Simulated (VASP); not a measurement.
Method: SCAN meta-GGA, VASP's PBE PAW potentials (set 64) (plane waves; VASP 6.6.1).

The input files of a VASP run:

File POSCAR:
```
AlB2
1
    1.4970540767    -2.5929732646    -0.0000000000
    1.4970540767     2.5929732646     0.0000000000
    0.0000000000     0.0000000000     3.2763819335
Al B
1 2
Direct
  0.0000000000   0.0000000000   1.0000000000
  0.3333330000   0.6666670000   0.5000000000
  0.6666670000   0.3333330000   0.5000000000
```

### KPOINTS
```
Automatic mesh
0
Gamma
11 11 8
0 0 0
```

### INCAR
```
SYSTEM = AlB2
PREC = Accurate
ENCUT = 520
EDIFF = 1E-6
NELM = 100
ALGO = Normal
LREAL = .FALSE.
LASPH = .TRUE.
ISMEAR = 1
SIGMA = 0.1
METAGGA = SCAN
LMIXTAU = .TRUE.
LWAVE = .FALSE.
LCHARG = .FALSE.
IBRION = 2
ISIF = 3
NSW = 60
EDIFFG = -0.02
```

POTCAR, in this order: Al B (PBE.64 set). Program: vasp_std.

Task: What will the output report for the number of irreducible k-points (NKPTS), largest plane-wave count, number of space-group operations, FFT grid (NGX, NGY, NGZ)?

Result: 
```json
{
 "number of irreducible k-points (NKPTS)": "80",
 "largest_plane_wave_count": "708",
 "number_of_space_group_operations": "24",
 "FFT grid (NGX, NGY, NGZ)": "24 × 24 × 24"
}
```

The compound is AlB2 in the AlB2 type structure. This run relaxes it. Symmetry was kept, so distortions that lower it aren't found. The start is the result of an earlier pass. The electron count is odd and the run is not spin-polarised, which forces a metal.
